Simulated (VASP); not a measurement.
OSZICAR of a VASP run on GaN:

File OSZICAR:
```
       N       E                     dE             d eps       ncg     rms          rms(c)
DAV:   1     0.218030711441E+03    0.21803E+03   -0.20921E+04   806   0.126E+03
DAV:   2    -0.655300157847E+02   -0.28356E+03   -0.27037E+03  1063   0.254E+02
DAV:   3    -0.846903997976E+02   -0.19160E+02   -0.18977E+02   988   0.733E+01
DAV:   4    -0.850828177142E+02   -0.39242E+00   -0.39055E+00  1052   0.107E+01
DAV:   5    -0.850930021176E+02   -0.10184E-01   -0.10180E-01  1007   0.158E+00    0.228E+01
DAV:   6    -0.727379669970E+02    0.12355E+02   -0.57809E+01   946   0.332E+01    0.940E+00
DAV:   7    -0.726830997898E+02    0.54867E-01   -0.26566E+00   974   0.777E+00    0.530E+00
DAV:   8    -0.725339205398E+02    0.14918E+00   -0.14859E-01   988   0.243E+00    0.129E+00
DAV:   9    -0.725221059562E+02    0.11815E-01   -0.19232E-02  1052   0.816E-01    0.252E-01
DAV:  10    -0.725235533829E+02   -0.14474E-02   -0.65954E-03  1052   0.364E-01    0.124E-01
DAV:  11    -0.725233965647E+02    0.15682E-03   -0.16333E-03   996   0.189E-01    0.249E-02
DAV:  12    -0.725234000112E+02   -0.34465E-05   -0.82211E-05   988   0.538E-02
   1 F= -.72523400E+02 E0= -.72523400E+02  d E =-.583040E-17
```

### Question
Which electronic solver shows in the log?

### Answer
It is blocked Davidson (ALGO = Normal, or the opening steps of other solvers). The INCAR had ALGO = Normal.

### Question
Can the final energy be trusted as converged?

### Answer
The run converged. It stopped with EDIFF = 1E-5, NELM = 100 (PBE GGA, plane waves, VASP's PBE PAW potentials (set 64)).

The cell is a supercell, built from GaN (zinc blende, a metastable form; wurtzite is the usual one), with one part slid over the other along <112> on a (111) plane. Because of the slip, the energy is not that of the perfect crystal. The atoms were not relaxed after it, so it is not the energy of a relaxed fault either.
